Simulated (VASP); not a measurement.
Level of theory: revTPSS meta-GGA, VASP's PBE PAW potentials (set 64) (plane waves; VASP).

Input for VASP

KPOINTS_OPT:
```
k-points along high-symmetry lines
10
Line-mode
Reciprocal
  0.000000   0.000000   0.000000 ! GAMMA
  0.500000   0.000000   0.500000 ! X

  0.500000   0.000000   0.500000 ! X
  0.625000   0.250000   0.625000 ! U

  0.375000   0.375000   0.750000 ! K
  0.000000   0.000000   0.000000 ! GAMMA

  0.000000   0.000000   0.000000 ! GAMMA
  0.500000   0.500000   0.500000 ! L

  0.500000   0.500000   0.500000 ! L
  0.500000   0.250000   0.750000 ! W

  0.500000   0.250000   0.750000 ! W
  0.500000   0.000000   0.500000 ! X
```

File KPOINTS:
```
Automatic mesh
0
Gamma
10 10 10
0 0 0
```

**INCAR**
```
! general
SYSTEM =YN
PREC   =Accurate
ENCUT  =520
LREAL  =.FALSE.
LASPH  =.TRUE.

! electronic loop
EDIFF  =1E-7
NELM   =100
ALGO   =Normal
LMAXMIX=4
LMIXTAU=.TRUE.

! smearing
ISMEAR =-5

! functional
METAGGA=RTPSS

! ions
ISIF   =2

! output
LWAVE  =.FALSE.
LCHARG =.FALSE.
LORBIT =11
NEDOS  =601
```

POSCAR:
```
YN
1
   -0.0000000000     2.4478048341     2.4478048341
    2.4478048341     0.0000000000     2.4478048341
    2.4478048341     2.4478048341    -0.0000000000
Y N
1 1
Direct
  0.0000000000   0.0000000000   0.0000000000
  0.5000000000   0.5000000000   0.5000000000
```

POTCAR, in this order: Y_sv N (PBE.64 set). Program: vasp_std.

The run wrote:

File OSZICAR:
```
       N       E                     dE             d eps       ncg     rms          rms(c)
DAV:   1     0.101581347806E+03    0.10158E+03   -0.12850E+04  1736   0.446E+03
DAV:   2     0.126483881662E+02   -0.88933E+02   -0.82022E+02  1540   0.343E+02
DAV:   3     0.283484159643E+01   -0.98135E+01   -0.90785E+01  2048   0.108E+02
DAV:   4     0.242600450142E+01   -0.40884E+00   -0.40442E+00  1540   0.189E+01
DAV:   5     0.240302312945E+01   -0.22981E-01   -0.22862E-01  2016   0.566E+00    0.760E+01
DAV:   6    -0.898612922139E+01   -0.11389E+02   -0.10898E+02  1156   0.119E+02    0.212E+01
DAV:   7    -0.885391969271E+01    0.13221E+00   -0.34017E+00  1444   0.229E+01    0.938E+00
DAV:   8    -0.905524518009E+01   -0.20133E+00   -0.17891E+00  2008   0.138E+01    0.284E+00
DAV:   9    -0.956029395053E+01   -0.50505E+00   -0.13598E+00  1708   0.836E+00    0.352E+00
DAV:  10    -0.947184509019E+01    0.88449E-01   -0.39719E-01  1660   0.601E+00    0.153E+00
DAV:  11    -0.951268378278E+01   -0.40839E-01   -0.46971E-01  1896   0.614E+00    0.128E+00
DAV:  12    -0.961173080907E+01   -0.99047E-01   -0.76075E-02  1588   0.293E+00    0.415E-01
DAV:  13    -0.963188524321E+01   -0.20154E-01   -0.30628E-02  1808   0.132E+00    0.129E-01
DAV:  14    -0.963197539522E+01   -0.90152E-04   -0.87321E-04  1272   0.329E-01    0.601E-02
DAV:  15    -0.963204303220E+01   -0.67637E-04   -0.50769E-05  1440   0.794E-02    0.471E-02
DAV:  16    -0.963223804333E+01   -0.19501E-03   -0.96308E-05  1524   0.895E-02    0.105E-02
DAV:  17    -0.963225020159E+01   -0.12158E-04   -0.13487E-05  1428   0.449E-02    0.283E-03
DAV:  18    -0.963225035249E+01   -0.15090E-06   -0.59830E-07  1284   0.892E-03    0.147E-03
DAV:  19    -0.963225015629E+01    0.19620E-06   -0.16626E-07  1060   0.343E-03    0.171E-03
DAV:  20    -0.963225087546E+01   -0.71917E-06   -0.89173E-08   852   0.361E-03    0.969E-04
DAV:  21    -0.963225089128E+01   -0.15825E-07   -0.31412E-08   620   0.149E-03
   1 F= -.96322509E+01 E0= -.96322509E+01  d E =0.000000E+00
       N       E                     dE             ncg
       N       E                     dE             ncg
```

OUTCAR:
```
------------------------ aborting loop because EDIFF is reached ----------------------------------------
  FORCE on cell =-STRESS in cart. coord.  units (eV):
  Direction    XX          YY          ZZ          XY          YZ          ZX
  --------------------------------------------------------------------------------------
  Total       -0.0092461     -0.0092461     -0.0092461      0.0000000      0.0000000      0.0000000
  in kB       -0.5050218     -0.5050218     -0.5050218      0.0000000      0.0000000      0.0000000
  external PRESSURE =      -0.5050218 kB  Pullay stress =       0.0000000 kB
  volume of cell :       29.33
      direct lattice vectors                 reciprocal lattice vectors
     0.000000000  2.447804834  2.447804834    -0.204264651  0.204264651  0.204264651
     2.447804834  0.000000000  2.447804834     0.204264651 -0.204264651  0.204264651
     2.447804834  2.447804834  0.000000000     0.204264651  0.204264651 -0.204264651
 POSITION                                       TOTAL-FORCE (eV/Angst)
 -----------------------------------------------------------------------------------
      0.00000      0.00000      0.00000        -0.000000      0.000000     -0.000000
      2.44780      2.44780      2.44780         0.000000     -0.000000      0.000000
 -----------------------------------------------------------------------------------
    total drift:                                0.000000      0.000000      0.000000
  FREE ENERGIE OF THE ION-ELECTRON SYSTEM (eV)
  ---------------------------------------------------
  free  energy   TOTEN  =        -9.6322508913 eV

  energy  without entropy=       -9.6322508913  energy(sigma->0) =       -9.63225089

 total charge

# of ion       s       p       d       f       tot
--------------------------------------------------
    1        2.183   6.510   1.042   0.092   9.826
    2        1.258   2.419   0.000   0.000   3.678
--------------------------------------------------
tot          3.441   8.929   1.042   0.092  13.504
```
(Selected blocks of OUTCAR.)

The compound is YN in the rock salt structure. It was relaxed first.
